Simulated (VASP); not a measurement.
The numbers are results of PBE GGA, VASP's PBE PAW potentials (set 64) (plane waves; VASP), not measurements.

The input files of a VASP run:

File KPOINTS:
```
Regular mesh
0
G
  9 9 9
```

**POSCAR**
```
HgSe
3.1346520
  0.0000000000   1.0000000953   1.0000000953
  1.0000000953   0.0000000000   1.0000000953
  1.0000000953   1.0000000953   0.0000000000
Hg Se
1 1
Cart
  0.0000000000   1.0000000953   1.0000000953
  0.5000000476   0.5000000476   0.5000000476
```

**INCAR**
```
# general
SYSTEM  = HgSe
PREC    = Accurate
ENCUT   = 530
LREAL   = F   # projection in real space or not
LASPH   = T

# electronic loop
EDIFF   = 1E-7   # SCF stop (eV)
NELM    = 100
ALGO    = Normal
LMAXMIX = 6

# smearing
ISMEAR  = 1   # Methfessel-Paxton
SIGMA   = 0.1

# functional
GGA     = PE

# ions
IBRION  = 6   # finite differences
NSW     = 1   # most ionic steps
ISIF    = 3   # ions, shape and volume
POTIM   = 0.015   # step
NFREE   = 2

# output
LWAVE   = F
LCHARG  = F
```

POTCAR, in this order: Hg Se (PBE.64 set). Program: vasp_std.

What VASP printed:

**OUTCAR**
```
 ion  position               nearest neighbor table
   1  0.000  0.000  0.000-   2 2.71   2 2.71   2 2.71   2 2.71
   2  0.250  0.250  0.250-   1 2.71   1 2.71   1 2.71   1 2.71
  LATTYP: Found a face centered cubic cell.
 ALAT       =     6.2693045974
 Subroutine PRICEL returns:
 Original cell was already a primitive cell.
 Subroutine GETGRP returns: Found 24 space group operations
The static configuration has the point symmetry T_d .
The dynamic configuration has the point symmetry T_d .
 Subroutine INISYM returns: Found 24 space group operations
 Subroutine IBZKPT returns following result:
 Found     35 irreducible k-points:

 Following reciprocal coordinates:
            Coordinates               Weight
  0.000000  0.000000  0.000000      1.000000
  0.111111  0.000000  0.000000      8.000000
  0.222222  0.000000  0.000000      8.000000
  0.333333  0.000000  0.000000      8.000000
  0.444444  0.000000  0.000000      8.000000
  0.111111  0.111111  0.000000      6.000000
  0.222222  0.111111  0.000000     24.000000
  0.333333  0.111111  0.000000     24.000000
  0.444444  0.111111  0.000000     24.000000
...
```

File OUTCAR:
```


   1 f  =    3.335626 THz    20.958358 2PiTHz  111.264517 cm-1    13.795036 meV

   2 f  =    3.335626 THz    20.958358 2PiTHz  111.264517 cm-1    13.795036 meV

   3 f  =    3.335626 THz    20.958358 2PiTHz  111.264517 cm-1    13.795036 meV

   4 f/i=    0.002655 THz     0.016684 2PiTHz    0.088573 cm-1     0.010982 meV

   5 f/i=    0.002655 THz     0.016684 2PiTHz    0.088573 cm-1     0.010982 meV

   6 f/i=    0.002655 THz     0.016684 2PiTHz    0.088573 cm-1     0.010982 meV

 ELASTIC MODULI CONTR FROM IONIC RELAXATION (kBar)
 Direction    XX          YY          ZZ          XY          YZ          ZX
 --------------------------------------------------------------------------------
 XX          -0.0000      0.0000      0.0000      0.0000     -0.0000      0.0000
 YY           0.0000     -0.0000      0.0000      0.0000      0.0000      0.0000
 ZZ           0.0000      0.0000     -0.0000     -0.0000      0.0000      0.0000
 XY           0.0000      0.0000     -0.0000   -123.8545      0.0000      0.0000
 YZ          -0.0000      0.0000      0.0000      0.0000   -123.8545      0.0000
 ZX           0.0000      0.0000      0.0000      0.0000      0.0000   -123.8545
 --------------------------------------------------------------------------------

 TOTAL ELASTIC MODULI (kBar)
 Direction    XX          YY          ZZ          XY          YZ          ZX
 --------------------------------------------------------------------------------
 XX         521.2834    378.0821    378.0821     -0.0000     -0.0000     -0.0000
 YY         378.0821    521.2834    378.0821      0.0000      0.0000      0.0000
 ZZ         378.0821    378.0821    521.2834     -0.0000      0.0000     -0.0000
 XY          -0.0000      0.0000     -0.0000    209.4224      0.0000      0.0000
 YZ          -0.0000      0.0000      0.0000      0.0000    209.4224      0.0000
 ZX          -0.0000      0.0000     -0.0000      0.0000      0.0000    209.4224
 --------------------------------------------------------------------------------
```
(Selected blocks of OUTCAR.)

Finite-difference elastic constants of metals are sensitive to mesh and smearing; shear constants can be off by tens of GPa.

The compound is HgSe in the zinc blende structure. It was relaxed first, which changed the volume by +10 %.
